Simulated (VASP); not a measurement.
Method: PBE GGA, VASP's PBE PAW potentials (set 64) (plane waves; VASP).

A VASP calculation is set up with these files.

### INCAR
```
ALGO=Normal
EDIFF=1E-6
ENCUT=400
GGA=PE
ISIF=2
ISMEAR=1
ISPIN=2
LASPH=.TRUE.
LCHARG=.FALSE.
LMAXMIX=4
LORBIT=10
LREAL=.FALSE.
LWAVE=.FALSE.
MAGMOM=2.8
NELM=100
PREC=Accurate
SIGMA=0.1
SYSTEM=Ni
```

### POSCAR
```
Ni
2.4407890
  0.0000000000   0.7134762571   0.7006791656
  0.7134344673   0.0000000000   0.7006791656
  0.7134344673   0.7134762571   0.0000000000
Ni
1
Cart
  0.0000000000   0.0000000000   0.0000000000
```

**KPOINTS**
```
Regular mesh
0
gamma
  16 16 16
0 0 0
```

POTCAR, in this order: Ni (PBE.64 set). Program: vasp_std.

The run wrote:

OSZICAR:
```
       N       E                     dE             d eps       ncg     rms          rms(c)
DAV:   1     0.221728962450E+02    0.22173E+02   -0.40230E+03 26042   0.109E+03
DAV:   2    -0.540601595957E+01   -0.27579E+02   -0.25927E+02 25320   0.153E+02
DAV:   3    -0.592532511058E+01   -0.51931E+00   -0.51679E+00 27290   0.258E+01
DAV:   4    -0.592939700116E+01   -0.40719E-02   -0.40713E-02 27036   0.203E+00
DAV:   5    -0.592948967543E+01   -0.92674E-04   -0.92672E-04 27546   0.283E-01    0.138E+01
DAV:   6    -0.580711462698E+01    0.12238E+00   -0.14142E+01 27332   0.618E+01    0.613E+00
DAV:   7    -0.547173385485E+01    0.33538E+00   -0.28915E+00 27466   0.242E+01    0.183E+00
DAV:   8    -0.545968745780E+01    0.12046E-01   -0.20893E-02 29354   0.133E+00    0.100E+00
DAV:   9    -0.545649629949E+01    0.31912E-02   -0.17326E-03 34432   0.361E-01    0.425E-01
DAV:  10    -0.545535053300E+01    0.11458E-02   -0.18493E-03 30710   0.372E-01    0.512E-02
DAV:  11    -0.545536385942E+01   -0.13326E-04   -0.22044E-05 29550   0.443E-02    0.258E-02
DAV:  12    -0.545536528487E+01   -0.14255E-05   -0.11428E-06 17616   0.140E-02    0.860E-03
DAV:  13    -0.545536547522E+01   -0.19035E-06   -0.18727E-06 13386   0.127E-02
   1 F= -.54553655E+01 E0= -.54554330E+01  d E =0.202594E-03  mag=     0.5862
```

### OUTCAR
```
------------------------ aborting loop because EDIFF is reached ----------------------------------------
  FORCE on cell =-STRESS in cart. coord.  units (eV):
  Direction    XX          YY          ZZ          XY          YZ          ZX
  --------------------------------------------------------------------------------------
  Total        0.5818220      0.5812429      0.7279055      0.0000000      0.0000000     -0.0000000
  in kB       89.8725798     89.7831180    112.4377300      0.0000000      0.0000000     -0.0000000
  external PRESSURE =      97.3644759 kB  Pullay stress =       0.0000000 kB
  volume of cell :       10.37
      direct lattice vectors                 reciprocal lattice vectors
     0.000000000  1.741445000  1.710210000    -0.287134700  0.287117882  0.292361757
     1.741343000  0.000000000  1.710210000     0.287134700 -0.287117882  0.292361757
     1.741343000  1.741445000  0.000000000     0.287134700  0.287117882 -0.292361757
 POSITION                                       TOTAL-FORCE (eV/Angst)
 -----------------------------------------------------------------------------------
      0.00000      0.00000      0.00000        -0.000000     -0.000000      0.000000
 -----------------------------------------------------------------------------------
    total drift:                                0.000000     -0.000000     -0.000000
  FREE ENERGIE OF THE ION-ELECTRON SYSTEM (eV)
  ---------------------------------------------------
  free  energy   TOTEN  =        -5.4553654752 eV

  energy  without entropy=       -5.4555680690  energy(sigma->0) =       -5.45543301

 total charge

# of ion       s       p       d       tot
------------------------------------------
    1        0.518   0.541   8.337   9.397

 magnetization (x)

# of ion       s       p       d       tot
------------------------------------------
    1       -0.007  -0.025   0.625   0.594
```
(Selected blocks of OUTCAR.)

The compound is Ni in the fcc structure. The cell was not relaxed at this level: it is under pressure and slightly strained away from cubic. The run is one of a series of settings (MAGMOM = 2.8 against the base run), some of them coarse on purpose.
